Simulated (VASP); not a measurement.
# Lattice of BaZrO3 across functionals and dispersion corrections, part 3 of 4

Which functional gives the lattice of BaZrO3 as experiment finds it, and is a dearer one worth its cost? The start is a cell from a database of measured crystal structures.

VASP 6.6.1, plane waves and PAW; the level of theory is named at each step.

So far. Step 4 (Relaxation with r2SCAN): It ends at 14.96 Å³/atom, +1.6 % from the start, with 0.00 GPa left. The conventional cell has a = 4.213 Å. Step 5 (Relaxation with PBE + D3(BJ)): It ends at 14.94 Å³/atom, +1.5 % from the start, with 0.00 GPa left. The conventional cell has a = 4.212 Å. Against plain PBE, the dispersion term moves a by -0.6 %.

## (6) Relaxation with r2SCAN + rVV10

This step: r2SCAN with rVV10; plane waves and PAW (Ba_sv, Zr_sv, O) (VASP 6.6.1).

LUSE_VDW switches on a nonlocal correlation term for dispersion.

INCAR reads:

```
SYSTEM = BaZrO3
PREC = Accurate
ENCUT = 560
EDIFF = 1E-06
NELM = 100
ISMEAR = -1
SIGMA = 0.05
LREAL = .FALSE.
ALGO = Normal
METAGGA = R2SCAN
LUSE_VDW = .TRUE.
IVDW_NL = 2
BPARAM = 11.95
CPARAM = 0.0093
LASPH = .TRUE.
NBANDS = 26
LORBIT = 11
LWAVE = .FALSE.
LCHARG = .FALSE.
KPAR = 4
IBRION = 2
NSW = 60
ISIF = 3
EDIFFG = -0.01
```

POSCAR reads:

```
BaZrO3
1.0
    4.1913400000      0.0000000000      0.0000000000
    0.0000000000      4.1913400000      0.0000000000
    0.0000000000      0.0000000000      4.1913400000
Ba Zr O
1 1 3
Direct
    0.0000000000      0.0000000000      0.0000000000
    0.5000000000      0.5000000000      0.5000000000
    0.0000000000      0.5000000000      0.5000000000
    0.5000000000      0.0000000000      0.5000000000
    0.5000000000      0.5000000000      0.0000000000
```

KPOINTS reads:

```
Automatic mesh
0
Gamma
5 5 5
0 0 0
```

PAW data sets: Ba_sv, Zr_sv and O (PBE family, release 64).

Started as:

```bash
$ mpirun -np 4 vasp_std
```

Numbers of over 12 decimals in the logs are rounded to 6 here.

Log:

```text
[banner, memory and clock lines left out]
running    4 mpi-ranks, on    1 nodes
[...]
|                                                                             |
|               ----> ADVICE to this user running VASP <----                  |
|                                                                             |
|     You have switched on vdW-DFT.                                           |
|     This routine was written and supplied by Jiri Klimes. We recommend      |
|     that you carefully read and cite the following publications:            |
|       J. Klimes, D.R. Bowler, A. Michelides                                 |
|          J. Phys.: Cond Matt. 22 022201 (2010)                              |
|       J. Klimes, D.R. Bowler, A. Michelides                                 |
|          Phys. Rev. B. 83, 195131 (2011)                                    |
|     and references therein.                                                 |
|                                                                             |

[...]
DAV:   7    -0.841978529262E+02   -0.50219E-05   -0.57437E-06   586   0.166E-02    0.607E-03
Total rVV10 correction in eV:      0.9059617    40.4481294
Total rVV10 correction in eV:      0.9059617    40.4481294
Total rVV10 correction in eV:      0.9059617    40.4481294
Total rVV10 correction in eV:      0.9059617    40.4481294
DAV:   8    -0.841978556755E+02   -0.27493E-05   -0.15163E-06   380   0.826E-03    0.124E-03
Total rVV10 correction in eV:      0.9059628    40.4481294
Total rVV10 correction in eV:      0.9059628    40.4481294
Total rVV10 correction in eV:      0.9059628    40.4481294
Total rVV10 correction in eV:      0.9059628    40.4481294
DAV:   9    -0.841978556208E+02    0.54779E-07   -0.15197E-07   296   0.318E-03
Total rVV10 correction in eV:      0.9059654    40.4481294
Total rVV10 correction in eV:      0.9059654    40.4481294
Total rVV10 correction in eV:      0.9059654    40.4481294
Total rVV10 correction in eV:      0.9059654    40.4481294
Total rVV10 correction in eV:      0.9059632    40.4481294
Total rVV10 correction in eV:      0.9059632    40.4481294
Total rVV10 correction in eV:      0.9059632    40.4481294
Total rVV10 correction in eV:      0.9059632    40.4481294
   3 F= -.84197856E+02 E0= -.84197856E+02  d E =-.296047E-02
[...]
reached required accuracy - stopping structural energy minimisation
```

Run time: 89 s. Hardware: 4 MPI ranks of AMD EPYC 9R45, shared host; peak memory 1.2 GiB; 5.9 min of CPU time.

From OUTCAR (step 6):

```text
  Total        0.0013726      0.0013726      0.0013726     -0.0000000      0.0000000      0.0000000
  in kB        0.0296080      0.0296080      0.0296080     -0.0000000      0.0000000      0.0000000
  external PRESSURE =       0.0296080 kB  Pullay stress =       0.0000000 kB

 POSITION                                       TOTAL-FORCE (eV/Angst)
 -----------------------------------------------------------------------------------
      0.00000      0.00000      0.00000        -0.000000     -0.000000      0.000000
      2.10179      2.10179      2.10179         0.000000      0.000000      0.000000
      0.00000      2.10179      2.10179         0.000000      0.000000      0.000000
      2.10179      0.00000      2.10179        -0.000000      0.000000      0.000000
      2.10179      2.10179     -0.00000        -0.000000     -0.000000      0.000000
 -----------------------------------------------------------------------------------
    total drift:                                0.000000     -0.000000     -0.000000

  FREE ENERGIE OF THE ION-ELECTRON SYSTEM (eV)
  ---------------------------------------------------
  free  energy   TOTEN  =       -84.1978556208 eV

  energy  without entropy=      -84.1978556207  energy(sigma->0) =      -84.19785562

[... 2 parts as in an earlier step ...]

[... 2 further parts left out ...]
[key lines of the parts left out:]
E-fermi :   4.5242
```

It ends at 14.86 Å³/atom, +0.9 % from the start, with 0.00 GPa left. The conventional cell has a = 4.204 Å. Against plain r2SCAN, the dispersion term moves a by -0.2 %.

## (7) Relaxation with optB88-vdW

This step: optB88-vdW; plane waves and PAW (Ba_sv, Zr_sv, O) (VASP 6.6.1).

optB88-vdW pairs nonlocal correlation with a B88-type exchange refitted to the binding of molecular dimers.

Edit INCAR of step 6 so:

```diff
@@ -9,7 +9,7 @@
 ALGO = Normal
-METAGGA = R2SCAN
+GGA = BO
+AGGAC = 0
 LUSE_VDW = .TRUE.
-IVDW_NL = 2
-BPARAM = 11.95
-CPARAM = 0.0093
+PARAM1 = 0.1833333333
+PARAM2 = 0.22
 LASPH = .TRUE.
```

POSCAR is that of step 6.

KPOINTS is that of step 6.

Started as:

```bash
$ mpirun -np 4 vasp_std
```

Log:

```text
[banner, memory and clock lines left out]
running    4 mpi-ranks, on    1 nodes
[...]
[... a notice as in an earlier step ...]

 [... a notice as in an earlier step ...]

 LDA part: xc-table for (Slater+PW92), standard interpolation
 POSCAR, INCAR and KPOINTS ok, starting setup
[...]
entering main loop
       N       E                     dE             d eps       ncg     rms          rms(c)
DAV:   1     0.334871609584E+03    0.33487E+03   -0.23028E+04   520   0.160E+03
DAV:   2    -0.196270109979E+02   -0.35450E+03   -0.34526E+03   640   0.381E+02
DAV:   3    -0.404917394395E+02   -0.20865E+02   -0.20794E+02   782   0.886E+01
DAV:   4    -0.412007266010E+02   -0.70899E+00   -0.70827E+00   734   0.124E+01
[...]
DAV:  12    -0.329197552160E+02   -0.47724E-04   -0.14834E-04   678   0.935E-02    0.320E-02
DAV:  13    -0.329197528013E+02    0.24147E-05   -0.21651E-05   790   0.314E-02    0.411E-03
DAV:  14    -0.329197531473E+02   -0.34600E-06   -0.18473E-06   488   0.105E-02
[...]
2 F= -.32913555E+02 E0= -.32913555E+02  d E =0.619836E-02
 trial-energy change:    0.006198  1 .order    0.004708   -0.088478    0.097895
 step:   0.4628(harm=  0.4747)  dis= 0.00000  next Energy=   -32.940080 (dE=-0.203E-01)
[...]
N       E                     dE             d eps       ncg     rms          rms(c)
DAV:   1    -0.331189727735E+02   -0.20542E+00   -0.54243E+00   538   0.184E+01    0.427E+00
DAV:   2    -0.329690666385E+02    0.14991E+00   -0.67504E-01   558   0.508E+00    0.153E+00
DAV:   3    -0.329404259023E+02    0.28641E-01   -0.86164E-02   670   0.220E+00    0.412E-01
DAV:   4    -0.329382693546E+02    0.21565E-02   -0.25849E-02   850   0.796E-01    0.338E-01
DAV:   5    -0.329391619397E+02   -0.89259E-03   -0.95199E-04   754   0.192E-01    0.166E-01
DAV:   6    -0.329397952397E+02   -0.63330E-03   -0.16391E-03   768   0.187E-01    0.355E-02
DAV:   7    -0.329398244016E+02   -0.29162E-04   -0.49851E-05   688   0.435E-02    0.161E-02
DAV:   8    -0.329398311289E+02   -0.67272E-05   -0.15727E-05   710   0.232E-02    0.261E-03
DAV:   9    -0.329398311036E+02    0.25213E-07   -0.46945E-07   336   0.400E-03
   3 F= -.32939831E+02 E0= -.32939831E+02  d E =-.200780E-01
[...]
reached required accuracy - stopping structural energy minimisation
```

The job ended after 65 s (4 MPI ranks; peak memory 1.5 GiB).

OUTCAR, selected parts (step 7):

```text
  Total       -0.0078492     -0.0078492     -0.0078492     -0.0000000      0.0000000     -0.0000000
  in kB       -0.1668572     -0.1668572     -0.1668572     -0.0000000      0.0000000     -0.0000000
  external PRESSURE =      -0.1668572 kB  Pullay stress =       0.0000000 kB

 POSITION                                       TOTAL-FORCE (eV/Angst)
 -----------------------------------------------------------------------------------
      0.00000      0.00000      0.00000        -0.000000     -0.000000      0.000000
      2.11203      2.11203      2.11203         0.000000     -0.000000      0.000000
     -0.00000      2.11203      2.11203         0.000000     -0.000000      0.000000
      2.11203     -0.00000      2.11203        -0.000000      0.000000      0.000000
      2.11203      2.11203      0.00000        -0.000000     -0.000000      0.000000
 -----------------------------------------------------------------------------------
    total drift:                                0.000000     -0.000000     -0.000000

  FREE ENERGIE OF THE ION-ELECTRON SYSTEM (eV)
  ---------------------------------------------------
  free  energy   TOTEN  =       -32.9398311036 eV

  energy  without entropy=      -32.9398311036  energy(sigma->0) =      -32.93983110

[... 2 parts as in an earlier step ...]

[... 2 further parts left out ...]
[key lines of the parts left out:]
E-fermi :   4.5252
```

It ends at 15.07 Å³/atom, +2.4 % from the start, with -0.02 GPa left. The conventional cell has a = 4.224 Å.

## (8) Relaxation with PBE + TS

This step: PBE with TS; plane waves and PAW (Ba_sv, Zr_sv, O) (VASP 6.6.1).

The Tkatchenko-Scheffler scheme scales free-atom polarisabilities by Hirshfeld volumes.

Edit INCAR of step 7 so:

```diff
@@ -9,9 +9,6 @@
 ALGO = Normal
-GGA = BO
-AGGAC = 0
-LUSE_VDW = .TRUE.
-PARAM1 = 0.1833333333
-PARAM2 = 0.22
+GGA = PE
+IVDW = 20
+NBANDS = 26
 LASPH = .TRUE.
-NBANDS = 26
 LORBIT = 11
```

POSCAR is that of step 7.

KPOINTS is that of step 7.

Started as:

```bash
$ mpirun -np 4 vasp_std
```

Log:

```text
[... set-up lines as in an earlier step ...]
 entering main loop
       N       E                     dE             d eps       ncg     rms          rms(c)
[... 14 cycles as in an earlier step ...]
 augmentation electrons   40.839286
 total        electrons   40.839286
 augmentation electrons   802.134355074861
 total        electrons   802.134355074861
 augmentation electrons   1.260454
 soft         electrons   39.578833
 total        electrons   40.839287
 translations:           2           2           2
   1 F= -.44006982E+02 E0= -.44006982E+02  d E =-.440070E+02
[...]
N       E                     dE             d eps       ncg     rms          rms(c)
DAV:   1    -0.417174561950E+02   -0.30116E-01   -0.44835E-01   558   0.537E+00    0.126E+00
DAV:   2    -0.417056683145E+02    0.11788E-01   -0.53193E-02   604   0.143E+00    0.469E-01
DAV:   3    -0.417031689363E+02    0.24994E-02   -0.70966E-03   712   0.622E-01    0.117E-01
DAV:   4    -0.417029970428E+02    0.17189E-03   -0.22973E-03   792   0.240E-01    0.939E-02
[...]
N       E                     dE             d eps       ncg     rms          rms(c)
DAV:   1    -0.416993938674E+02    0.37156E-02   -0.10983E-01   558   0.266E+00    0.625E-01
DAV:   2    -0.416964898435E+02    0.29040E-02   -0.12849E-02   600   0.707E-01    0.230E-01
DAV:   3    -0.416958746052E+02    0.61524E-03   -0.17531E-03   714   0.309E-01    0.568E-02
DAV:   4    -0.416958410036E+02    0.33602E-04   -0.54306E-04   818   0.116E-01    0.469E-02
DAV:   5    -0.416958654170E+02   -0.24413E-04   -0.23608E-05   788   0.272E-02    0.249E-02
DAV:   6    -0.416958871845E+02   -0.21767E-04   -0.35020E-05   802   0.300E-02    0.415E-03
DAV:   7    -0.416958886404E+02   -0.14559E-05   -0.25999E-06   478   0.953E-03    0.262E-03
DAV:   8    -0.416958896047E+02   -0.96434E-06   -0.51196E-07   300   0.519E-03
 augmentation electrons   40.842628
 total        electrons   40.842628
 augmentation electrons   805.013624694947
 total        electrons   805.013624694947
 augmentation electrons   1.265278
 soft         electrons   39.577350
 total        electrons   40.842628
 translations:           2           2           2
   3 F= -.44007497E+02 E0= -.44007497E+02  d E =-.515433E-03
[...]
reached required accuracy - stopping structural energy minimisation
```

Wall time 20 s (4 MPI ranks); peak memory 0.7 GiB; 76 s of CPU time.

Parts of OUTCAR (step 8):

```text
  Edisp (eV):   -2.31161

  Total       0.01226     0.01226     0.01226     0.00000     0.00000     0.00000
  in kB       0.26562     0.26562     0.26562     0.00000     0.00000     0.00000
  external pressure =        0.27 kB  Pullay stress =        0.00 kB

 POSITION                                       TOTAL-FORCE (eV/Angst)
 -----------------------------------------------------------------------------------
      0.00000      0.00000      0.00000        -0.000000      0.000000      0.000000
      2.09843      2.09843      2.09843         0.000000     -0.000000      0.000000
     -0.00000      2.09843      2.09843         0.000000     -0.000000      0.000000
      2.09843     -0.00000      2.09843        -0.000000     -0.000000      0.000000
      2.09843      2.09843      0.00000        -0.000000      0.000000      0.000000
 -----------------------------------------------------------------------------------
    total drift:                                0.000000     -0.000000     -0.000000

  FREE ENERGIE OF THE ION-ELECTRON SYSTEM (eV)
  ---------------------------------------------------
  free  energy   TOTEN  =       -44.0074974354 eV

  energy  without entropy=      -44.0074974353  energy(sigma->0) =      -44.00749744

[... 2 parts as in an earlier step ...]

[... 2 further parts left out ...]
[key lines of the parts left out:]
E-fermi :   4.8028
```

Plain TS starts from free neutral atoms, whose polarisability is far too large for alkali and alkaline-earth ions, so it can overbind such cells badly.

It ends at 14.78 Å³/atom, +0.4 % from the start, with 0.03 GPa left. The conventional cell has a = 4.197 Å. Against plain PBE, the dispersion term moves a by -0.9 %.

(Continued in part 4 of 4.)

[Lines on the potential files, build, host, timing and source positions are cut from VASP's logs without a mark.]

[Logs are printed without paths, hosts, clocks, repeated set-up lines and the standing remarks that a program may print on its own settings, such as how far it seeks lower states.]

[Hosts, paths, dates, database ids (printed as entryN), source tags and the programs' standing remarks are cut or masked in the printed files.]

[A measured line is paired with the nearest computed mode of its activity, which favours agreement.]

[In band tables of VASP the shares of atoms and orbitals are scaled to a sum of 1 inside the atoms' spheres.]
